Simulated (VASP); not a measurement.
Calculation: vdW-DF-cx, VASP's PBE PAW potentials (set 64) (plane waves; VASP).

VASP input:

POSCAR:
```
PbTe
1
    0.0000000000     3.2300000000     3.2300000000
    3.2300000000     0.0000000000     3.2300000000
    3.2300000000     3.2300000000     0.0000000000
Te Pb
1 1
Direct
  0.5000000000   0.5000000000   0.5000000000
  0.0000000000   0.0000000000   0.0000000000
```

### KPOINTS
```
kpoints
0
gamma
  7 7 7
0 0 0
```

**INCAR**
```
SYSTEM = PbTe
PREC = Accurate
ENCUT = 520
EDIFF = 1E-6
NELM = 100
ALGO = Normal
LREAL = .FALSE.
LASPH = .TRUE.
ISMEAR = 0
SIGMA = 0.05
GGA = CX
LUSE_VDW = .TRUE.
AGGAC = 0.0
LMAXMIX = 4
LWAVE = .FALSE.
LCHARG = .FALSE.
IBRION = 2
ISIF = 3
NSW = 60
EDIFFG = -0.01
```

POTCAR, in this order: Te Pb_d (PBE.64 set). Program: vasp_std.

Question: What does the run give for the energy per atom (σ→0)?

Answer: 
The energy per atom (σ→0) is -1.333 eV/atom.

File OSZICAR:
```
...
DAV:   6    -0.266725804996E+01    0.11564E+00   -0.28605E-01   754   0.439E+00    0.206E+00
DAV:   7    -0.266460111841E+01    0.26569E-02   -0.79854E-02   672   0.163E+00    0.887E-01
DAV:   8    -0.266620470000E+01   -0.16036E-02   -0.86181E-03   596   0.110E+00    0.142E-01
DAV:   9    -0.266621486071E+01   -0.10161E-04   -0.10134E-03   836   0.371E-01    0.467E-02
DAV:  10    -0.266623820900E+01   -0.23348E-04   -0.11246E-04   590   0.974E-02    0.231E-02
DAV:  11    -0.266624648520E+01   -0.82762E-05   -0.39301E-05   646   0.564E-02    0.167E-02
DAV:  12    -0.266624637006E+01    0.11515E-06   -0.24436E-06   650   0.125E-02
   1 F= -.26662464E+01 E0= -.26662464E+01  d E =-.266625E+01
```

The compound is PbTe in the rock salt structure. The cell relaxation stopped at its first step, since the starting cell already met the force criterion at this level.
